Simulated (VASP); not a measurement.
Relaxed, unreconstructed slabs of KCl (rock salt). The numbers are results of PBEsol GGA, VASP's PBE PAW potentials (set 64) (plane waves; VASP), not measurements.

Slab and bulk use different k-meshes, so the surface energy is good to a few per cent at best.

Task: Order the faces (110) [12 atoms], (100) [8 atoms] by surface energy, lowest first.

Result: (100) [8 atoms] (0.13 J/m²), (110) [12 atoms] (0.27 J/m²)

Runs of the series that failed, ran out of time, didn't relax or are held back are left out, and each face is given by its thickest slab.

The cell is a thin slab with vacuum, built from KCl (rock salt).
